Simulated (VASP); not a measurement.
Level of theory: r2SCAN meta-GGA, VASP's PBE PAW potentials (set 64) (plane waves; VASP).

Input for VASP

File POSCAR:
```
Sb
1
   -1.8875686191     1.8875686191     1.8875686191
    1.8875686191    -1.8875686191     1.8875686191
    1.8875686191     1.8875686191    -1.8875686191
Sb
1
Direct
  0.0000000000   0.0000000000   0.0000000000
```

### KPOINTS
```
Automatic mesh
0
Gamma
12 12 12
0 0 0
```

**INCAR**
```
ALGO=Normal
EDIFF=1E-6
EDIFFG=-0.01
ENCUT=400
IBRION=2
ISIF=3
ISMEAR=1
LASPH=.True.
LCHARG=.False.
LMAXMIX=4
LMIXTAU=.True.
LREAL=.False.
LWAVE=.False.
METAGGA=R2SCAN
NELM=100
NSW=60
PREC=Accurate
SIGMA=0.1
SYSTEM=Sb
```

POTCAR, in this order: Sb (PBE.64 set). Program: vasp_std.

The resulting files:

File OSZICAR:
```
       N       E                     dE             d eps       ncg     rms          rms(c)
DAV:   1    -0.162038864830E+02   -0.16204E+02   -0.14099E+03   876   0.434E+02
DAV:   2    -0.258028590296E+02   -0.95990E+01   -0.90147E+01  1200   0.667E+01
DAV:   3    -0.259617930894E+02   -0.15893E+00   -0.15856E+00  1032   0.922E+00
DAV:   4    -0.259623692826E+02   -0.57619E-03   -0.57617E-03  1194   0.718E-01
DAV:   5    -0.259623716356E+02   -0.23530E-05   -0.23543E-05  1032   0.320E-02    0.149E+00
DAV:   6    -0.252327379448E+02    0.72963E+00   -0.13274E-01   930   0.338E+00    0.954E-01
DAV:   7    -0.254071393162E+02   -0.17440E+00   -0.10907E-01   876   0.294E+00    0.168E-01
DAV:   8    -0.253557128076E+02    0.51427E-01   -0.94888E-02   876   0.273E+00    0.676E-02
DAV:   9    -0.253552568439E+02    0.45596E-03   -0.44608E-04  1128   0.211E-01    0.795E-02
DAV:  10    -0.253547671242E+02    0.48972E-03   -0.49006E-05   978   0.898E-02    0.936E-02
DAV:  11    -0.253567273275E+02   -0.19602E-02   -0.17395E-03   882   0.539E-01    0.461E-02
DAV:  12    -0.253567120607E+02    0.15267E-04   -0.19665E-04   870   0.190E-01    0.322E-02
DAV:  13    -0.253568262198E+02   -0.11416E-03   -0.25664E-05   942   0.704E-02    0.231E-02
DAV:  14    -0.253568636082E+02   -0.37388E-04   -0.20241E-05   882   0.470E-02    0.225E-03
DAV:  15    -0.253568659533E+02   -0.23452E-05   -0.18473E-06   756   0.141E-02    0.138E-03
DAV:  16    -0.253568669333E+02   -0.97997E-06   -0.84381E-07   618   0.115E-02
   1 F= -.25356867E+02 E0= -.25356857E+02  d E =-.253569E+02
```

OUTCAR:
```
------------------------ aborting loop because EDIFF is reached ----------------------------------------
  FORCE on cell =-STRESS in cart. coord.  units (eV):
  Direction    XX          YY          ZZ          XY          YZ          ZX
  --------------------------------------------------------------------------------------
  Total       -0.0002569     -0.0002569     -0.0002569      0.0000000     -0.0000000      0.0000000
  in kB       -0.0153021     -0.0153021     -0.0153021      0.0000000     -0.0000000      0.0000000
  external PRESSURE =      -0.0153021 kB  Pullay stress =       0.0000000 kB
  volume of cell :       26.90
      direct lattice vectors                 reciprocal lattice vectors
    -1.887568619  1.887568619  1.887568619     0.000000000  0.264891032  0.264891032
     1.887568619 -1.887568619  1.887568619     0.264891032  0.000000000  0.264891032
     1.887568619  1.887568619 -1.887568619     0.264891032  0.264891032  0.000000000
 POSITION                                       TOTAL-FORCE (eV/Angst)
 -----------------------------------------------------------------------------------
      0.00000      0.00000      0.00000         0.000000      0.000000     -0.000000
 -----------------------------------------------------------------------------------
    total drift:                               -0.000000     -0.000000      0.000000
  FREE ENERGIE OF THE ION-ELECTRON SYSTEM (eV)
  ---------------------------------------------------
  free  energy   TOTEN  =       -25.3568669333 eV

  energy  without entropy=      -25.3568385077  energy(sigma->0) =      -25.35685746

 reached required accuracy - stopping structural energy minimisation
```
(Selected blocks of OUTCAR.)

File OUTCAR:
```
 val. band max:        8.3737590154   @ k =  -0.4167   0.5000   0.0833

 cond. band min:       8.4130207545   @ k =  -0.2500   0.2500   0.1667


 Fermi energy:         8.4119903193

 k-point     1 :       0.0000    0.0000    0.0000
  band No.  band energies     occupation
      1      -5.0686      2.00000
      2      14.1818      0.00000
      3      14.1818      0.00000
      4      14.1818      0.00000
      5      19.3583      0.00000
      6      19.3583      0.00000

 k-point     2 :       0.0833    0.0000    0.0000
  band No.  band energies     occupation
      1      -4.9147      2.00000
      2      13.0391      0.00000
      3      13.6704      0.00000
      4      14.0616      0.00000
      5      18.5993      0.00000
      6      18.7018      0.00000

 k-point     3 :       0.1667    0.0000    0.0000
  band No.  band energies     occupation
      1      -4.4548      2.00000
      2      10.6588      0.00000
      3      12.6331      0.00000
      4      13.7262      0.00000
      5      17.5227      0.00000
      6      17.5759      0.00000

 k-point     4 :       0.2500    0.0000    0.0000
  band No.  band energies     occupation
      1      -3.6978      2.00000
      2       8.0577      2.00001
      3      11.6003      0.00000
      4      13.2728      0.00000
      5      16.5821      0.00000
      6      16.7406      0.00000

 k-point     5 :       0.3333    0.0000    0.0000
  band No.  band energies     occupation
      1      -2.6720      2.00000
      2       5.6065      2.00000
      3      10.7823      0.00000
      4      12.8409      0.00000
      5      15.9251      0.00000
      6      16.1378      0.00000

 k-point     6 :       0.4167    0.0000    0.0000
  band No.  band energies     occupation
      1      -1.4905      2.00000
      2       3.5386      2.00000
      3      10.2659     -0.00000
      4      12.5418      0.00000
      5      15.5384      0.00000
      6      15.7754      0.00000
...
```

Unless said otherwise, spin-orbit coupling is left out, though it shifts the bands of the heavy elements here.

This cell is a metal: the "val. band max" and "cond. band min" lines only give the levels of the k-mesh next to the Fermi energy, and the space between them is no band gap.

The structure comes from a computed database's Sb entry (Im-3m, body-centred cubic). This is a high-pressure form of antimony, held here by symmetry near zero pressure; the ordinary form is rhombohedral. It was relaxed first. The start is the result of an earlier pass.
